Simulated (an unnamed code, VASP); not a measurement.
# TaWSeSO2 (1T-TaO2 under 2H-WSSe, AB): VASP beside the unnamed code

Aim: how closely do two programs agree when they are given the same cell, functional and k mesh? The structure shown is the start of the unnamed-code relaxation below; VASP solves that cell, so the two are compared at the walk's first step.

Program: the unnamed code. Level of theory: plane waves, with VASP 6.6.1 beside it; PBE with D3(BJ). Results are calculated unless marked as measured.

### Step 1. Set-up

The cell holds 6 atoms: 2 O, 1 Ta, 1 Se, 1 W and 1 S. Cell: a = 3.217 Å, b = 3.217 Å, c = 49.157 Å, α = 90.0°, β = 90.0°, γ = 120.0°. Vacuum lies along c.

### Step 2. The unnamed code: relaxation, PBE with D3(BJ)

The unnamed code runs on its default PAW (the set named soft_2) files.

The two programs are compared at the cell with which this relaxation starts, whose forces are those of its first step.

input.yaml

```yaml
crystal:
  lattice:
    - [3.217245, 0.0, 0.0]
    - [-1.6086225, 2.7862159002, 0.0]
    - [0.0, 0.0, 49.1573824675]
  atoms:
    - { symbol: O, position: [0.6666666667, 0.3333333333, 0.4078736294] }
    - { symbol: Ta, position: [0.0, 0.0, 0.4328197264], spin: 1.0 }
    - { symbol: O, position: [0.3333333333, 0.6666666667, 0.4577658233] }
    - { symbol: Se, position: [0.6666666667, 0.3333333333, 0.5187942965] }
    - { symbol: W, position: [0.3333333333, 0.6666666667, 0.5576637367] }
    - { symbol: S, position: [0.6666666667, 0.3333333333, 0.5921263706] }
  periodic: [true, true, false]
magnetization:
  spin_polarized: true
kpoints:
  mp_grid: { grid: [12, 12, 1] }
hamiltonian:
  xc: pbe
  dispersion: d3bj
scf:
  occupations: { method: fermi_dirac, width: 0.05 }
  convergence: { dr2_threshold: 1.0e-09 }
relax:
  f_tol: 0.004
  max_steps: 90
  cell: {}
output:
  write_potential: true
  write_density: true
  volumetric_format: npy
```

Launch:

```
dft run input.yaml --threads 4 --pin off --max-ram 12288MiB --backend cpu --events-out ev --progress --plain --runs-dir out
```

Numbers of over 12 decimals in the logs are rounded to 6 here.

Log:

```text
Warning: relax.cell: scf.convergence.dr2_threshold = 1e-9 eV is looser than the 1.65205594536e-10 eV advised for a relaxation that steers and ends on the stress (1e-10 eV for each atom of the cell: 6, times the square of relax.cell.stress_2d_tol = 0.05 N/m over 19.1 Å (the atoms' height at the walk's start and 5 Å past either face), 2.624e-2 GPa, over a crystal's default 0.05). What an SCF threshold leaves in a stress goes as its square root, and in the free energy as the threshold itself, and one threshold admits the most on a small cell: [figures from the program's tests cut] Set scf.convergence.dr2_threshold to 1.65205594536e-10 eV or tighter. [rest of the remark cut]
Engine: dft, aarch64-unknown-linux-gnu
Pseudopotentials: kind: paw
Pseudopotential: O, paw, valence charge 6, recommended cutoff 420 eV (normal), O.paw
Pseudopotential: Ta, paw, valence charge 13, recommended cutoff 420 eV (normal), Ta.paw
Pseudopotential: Se, paw, valence charge 16, recommended cutoff 420 eV (normal), Se.paw
Pseudopotential: W, paw, valence charge 14, recommended cutoff 420 eV (normal), W.paw
Pseudopotential: S, paw, valence charge 6, recommended cutoff 420 eV (normal), S.paw
Functional definition: PBE
  parameter kappa = 0.804
  parameter beta = 0.066725
  exchange = pbe_x(kappa = kappa, mu = beta*pi^2/3)
  correlation = pbe_c(beta = beta)
Crystal: 6 atoms, lattice volume = 440.644 Å³
Basis set: ecut = 420 eV, 8745 PW (Γ), exchange–correlation on 48×48×720 points (8 copies of the dense FFT grid, shifted against one another)
Bands: 38, of which v1, the nominal top of the filled ones, is band 31 counted from 1 (30 counted from 0)
Symmetry: 6 space group operations
Space group: P3m1 (ITA 156), of the structure as read, at distance tolerance 7.6e-5 Å
Magnetic group: BNS 156.49 (UNI 1279), of the structure as read, at distance tolerance 7.6e-5 Å
k-points: 19 of 144 (time reversal used)
Non-local potential: O, projectors of the file, l = 0: 2, l = 1: 2, l = 2: 1
Non-local potential: Ta, projectors of the file, l = 0: 3, l = 1: 2, l = 2: 2, l = 3: 1
Non-local potential: Se, projectors of the file, l = 0: 2, l = 1: 2, l = 2: 3, l = 3: 1
Non-local potential: W, projectors of the file, l = 0: 3, l = 1: 2, l = 2: 2, l = 3: 1
Non-local potential: S, projectors of the file, l = 0: 2, l = 1: 2, l = 2: 2
PAW form: soft (Blöchl's): semilocal exchange-correlation on the pseudo side does not see the compensation charge
PAW one-centre angular grid: O, 110 points (default); XC on 64 Gauss nodes
PAW one-centre angular grid: Ta, 590 points (default); XC on 64 Gauss nodes
PAW one-centre angular grid: Se, 590 points (default); XC on 64 Gauss nodes
PAW one-centre angular grid: W, 590 points (default); XC on 64 Gauss nodes
PAW one-centre angular grid: S, 110 points (default); XC on 64 Gauss nodes
Starting moments: Σ|m| = 1 μB on 1 of 6 sites
Initial wavefunctions: pseudopotential atomic-orbital guess
Functional: x = pbe(κ = 0.804, μ = 0.219515), c = pbe(β = 0.066725)
SCF iter   1: F=—  HF=-27830.271212 eV  |F-HF|=—  |Δ(HF+E_count)|=         —  Δρ=2.66e-2 (↑2.66e-2 ↓2.50e-2)  dr2=1.54e1  dr2_m=3.63e-2  M=0.602 μB ∫|m|=0.620 μB  β_m=0.30  ethr=3.10e-3  ⟨swp⟩=14.9  Hψ=9665  notcnv=0
Mixer restart at iter 1: flushing history
preconditioner: auto → LDOS  [metal: Δε(μ)=0.018 eV  Ē_g=8.142 eV  σ=0.050 eV  W_gap=0.09  n_scr=30 (ndim 8)  ℏωp=9.8 eV  f_vac=0.745  D(μ)=1.32/eV (n_scr^D=10)]
spin=Collinear: LDOS preconditioning applied to the charge; magnetization (m = ρ↑ − ρ↓) channel mixes plain (no charge-response kernel on spin).
SCF iter   2: F=—  HF=-27828.622634 eV  |F-HF|=—  |Δ(HF+E_count)|=    1.65e0  Δρ=1.50e-2 (↑1.50e-2 ↓1.46e-2)  dr2=2.69e1  dr2_m=1.75e-2  M=0.558 μB ∫|m|=0.583 μB  β_m=0.33  ethr=3.10e-3  ⟨swp⟩=4.0  Hψ=3235  notcnv=0  defer=62
SCF iter   3: F=—  HF=-27827.770908 eV  |F-HF|=—  |Δ(HF+E_count)|=   8.52e-1  Δρ=1.06e-2 (↑1.06e-2 ↓9.87e-3)  dr2=5.66e0  dr2_m=1.03e-2  M=0.558 μB ∫|m|=0.581 μB  β_m=0.59  ethr=3.10e-3  ⟨swp⟩=2.6  Hψ=2309  notcnv=0  defer=66
SCF iter   4: F=—  HF=-27827.334204 eV  |F-HF|=—  |Δ(HF+E_count)|=   4.37e-1  Δρ=2.36e-3 (↑2.01e-3 ↓2.36e-3)  dr2=1.06e0  dr2_m=1.09e-3  M=0.498 μB ∫|m|=0.510 μB  β_m=0.65  ethr=3.10e-3  ⟨swp⟩=4.2  Hψ=3053  notcnv=0  defer=69
[...]
eigensolver tolerance schedule: the retry pair's looser diagonalisation over-reported the residual by 18212.58 of it (diagonalisation noise at 1.32 of the residual, at the tolerance the schedule requests for it); recorded, not acted on — ethr = c·dr2/N_el stays at c = 1.0e-1
preconditioner: auto → LDOS  [metal: Δε(μ)=0.136 eV  Ē_g=9.957 eV  σ=0.050 eV  W_gap=0.48  n_scr=26 (ndim 8)  ℏωp=10.6 eV  f_vac=0.766  D(μ)=0.93/eV (n_scr^D=8)]
spin=Collinear: LDOS preconditioning applied to the charge; magnetization (m = ρ↑ − ρ↓) channel mixes plain (no charge-response kernel on spin).
SCF iter   2: F=—  HF=-27828.574608 eV  |F-HF|=—  |Δ(HF+E_count)|=   1.26e-4  Δρ=5.06e-7 (↑5.06e-7 ↓4.16e-7)  dr2=4.79e-9  dr2_m=1.02e-10  M=0.991 μB ∫|m|=1.001 μB  β_m=0.30  ethr=5.32e-12  ⟨swp⟩=7.9  Hψ=7092  notcnv=0
SCF iter   3: F=—  HF=-27828.574608 eV  |F-HF|=—  |Δ(HF+E_count)|=   2.56e-9  Δρ=4.37e-7 (↑4.37e-7 ↓3.81e-7)  dr2=9.42e-10  dr2_m=1.00e-10  M=0.991 μB ∫|m|=1.001 μB  β_m=0.41  ethr=5.32e-12  ⟨swp⟩=3.1  Hψ=2156  notcnv=0
SCF iter   4: F=-27828.574608 eV  HF=-27828.574608 eV  |F-HF|=5.61e-9  |Δ(HF+E_count)|=   4.35e-9  Δρ=2.75e-7 (↑2.75e-7 ↓2.35e-7)  dr2=5.04e-10  dr2_m=4.96e-11  M=0.991 μB ∫|m|=1.001 μB  ethr=1.54e-12  ⟨swp⟩=15.6  Hψ=12966  notcnv=0
SCF 16 converged in 4 iterations: F = -27828.574608 eV  dr2 = 5.04e-10
relax step  16: F+E_penalty+E_count = -27828.57460763 eV  Δ(F+E_penalty+E_count) = +9.608e-5 eV  max|allowed force component| = 3.055e-3 eV/Å  Δτ_max = 0.0000 Å  P = +0.006 N/m  Ω = 426.237 Å³  fix = [c, alpha, beta]  reactions: c +0.000 N/m  stress off target by 6.21e-3 N/m on what of the cell is left free  SCF on the basis re-selected at this cell (its energy is not comparable with the rows above)  (4 SCF iters)
basis re-selected at this cell: Δ(F+E_penalty+E_count) = +9.608e-5 eV, ΔP = -0.002 N/m vs the last step (what re-selecting the basis moved, of the pressure what is left beyond the Pulay correction that the steps carried, after the strain that the cell walked since its last selection, with what the two solves' SCF thresholds leave and, on support functions, any second-order correction that the steps lacked; it is no m [...]
WARN: The output density's exchange-correlation potential varies sharply where the density is thin. Do not read a vacuum level from v_tot or v_xc, or from such a field of the output density. On a cell that repeats whose density bears no net charge and no dipole along the vacuum's axis use v_es (v_loc + v_h of the components); under efield.dipole_correction with no amplitude use v_es + v_field, which holds any externa [...]
SCF converged after 4 iterations
Magnetization: 0.9906 μB (30.9953 up, 30.0047 down)
Absolute magnetization: 1.0029 μB (∫|ρ↑−ρ↓|, with the PAW one-centre terms)
Spin contamination: 0.0032 ħ² per cell (⟨S²⟩ above its minimum at these occupations)
Per-site moments (μB) at R_I (Å): [(0.040781, 0.862719), (0.403614, 0.860585), (0.040656, 0.860585), (0.000661417, 1.039972), (0.00148646, 0.991959), (0.000268723, 0.991959)]
Free energy (F): -27828.574608 eV
Harris-Foulkes:  -27828.574608 eV  (|F-HF|=5.61e-9)
Internal energy: -27828.566509 eV  (E = F + TS)
E sigma→0 (E₀):  -27828.570558 eV
Entropy (-TS):   -0.008099 eV (-1.350 meV/atom)
Fermi energy:    -4.830305 eV
--- Per-component energies (eV) ---
  E_band       = -1778.420435
  E_kinetic    = 1394.322037
  E_local      = -358363.093763  (includes V_loc(G=0)·N_el)
  E_nonlocal   = -456.933368
  E_hartree    = 178280.147301
  E_xc         = -835.207305
  E_vxc        = -817.966427  (∫ρ·V_xc dr)
  E_paw        = -19786.577091  (= ΣΔE_a)
  E_vpaw       = -95.044823  (= ΣTr[D̂ρ^β])
  E_aug_tail   = 0.004521  (compensation charges beyond the density's cutoff)
  E_ewald      = 171940.449402
  E_disp       = -1.678243  (pairwise vdW)
  E_smearing   = -0.008099  (= −TS)
  E_closure    = -0.000000  (closes the sum)
  Σ components = -27828.574608   (vs F -27828.574608, Δ=0.00e0)
--- Forces (eV/Å), atoms counted from 1 ---
  atom   1  O      0.00000000     0.00000000     0.00028093
  atom   2  Ta     0.00000000     0.00000000     0.00030936
  atom   3  O      0.00000000     0.00000000    -0.00068095
  atom   4  Se     0.00000000     0.00000000     0.00130308
  atom   5  W      0.00000000     0.00000000     0.00184053
  atom   6  S      0.00000000     0.00000000    -0.00305521
  max |Σ_I F_I| component: 2.26e-6 eV/Å
--- 2D stress c σ (N/m, compression-positive) ---
        0.006213       0.000000       0.000000
       -0.000000       0.006213       0.000000
        0.000000       0.000000       0.000000
  P = ½ c Tr σ = 0.0062 N/m
--- Band table (eV; the first three rows and the last of 38) ---
  k-point 0 ↑: bands = [... 27 lower, -6.3614, -6.3614, -5.6626, -5.3161, -5.3161, -3.9515, -2.2109, -2.2109, ... 3 higher]
  k-point 1 ↑: bands = [... 27 lower, -6.5267, -6.4426, -5.6763, -5.2702, -5.1265, -3.8416, -2.4595, -2.3206, ... 3 higher]
  k-point 2 ↑: bands = [... 27 lower, -6.8023, -6.7250, -5.8474, -5.2458, -4.6713, -3.6774, -3.1021, -2.4506, ... 3 higher]
  k-point 18 ↓: bands = [... 27 lower, -8.7074, -7.8351, -5.3215, -4.1688, -3.2466, -3.2333, -3.1891, -2.3692, ... 3 higher]
  the weakly bound empty levels are not read free of the cell's end (no_gap_told)
--- Relaxed structure (14 steps of the walk, 14 accepted, 2 SCFs on fresh bases) ---
  F+E_penalty+E_count = -27828.57460763 eV   max|allowed force component| = 3.055e-3 eV/Å   (the final SCF, on the basis selected at the relaxed cell)
  cell:  # Å, volume = 426.2372 Å³
    - [3.164215, -1.9625085323347736e-18, 0]
    - [-1.582107, 2.740290, 0]
    - [0, 0, 49.1573824675]
  atoms:
    - { symbol: O, position: [0.666667, 0.333333, 0.417001] }
    - { symbol: Ta, position: [-2.5621729967834703e-17, -1.8503717076815165e-17, 0.437714] }
    - { symbol: O, position: [0.333333, 0.666667, 0.458209] }
    - { symbol: Se, position: [0.666667, 0.333333, 0.517206] }
    - { symbol: W, position: [0.333333, 0.666667, 0.552551] }
    - { symbol: S, position: [0.666667, 0.333333, 0.584363] }
```

Run time: 8.9 min. Hardware: 4 threads of Arm Neoverse V1, shared host; peak memory 1.1 GiB.

The column dr2 measures how far the density is from self-consistency, as an energy; F and HF (Harris–Foulkes) agree once it is small.

(Part 1 of 2 ends here.)

[Lines on the potential files, build, host, timing and source positions are cut from VASP's logs without a mark.]

[Logs are printed without paths, hosts, clocks, repeated set-up lines and the standing remarks that a program may print on its own settings, such as how far it seeks lower states.]

[Hosts, paths, dates, database ids (printed as entryN), source tags and the programs' standing remarks are cut or masked in the printed files.]

[VASP runs that did not converge can be left out without a line of their own.]
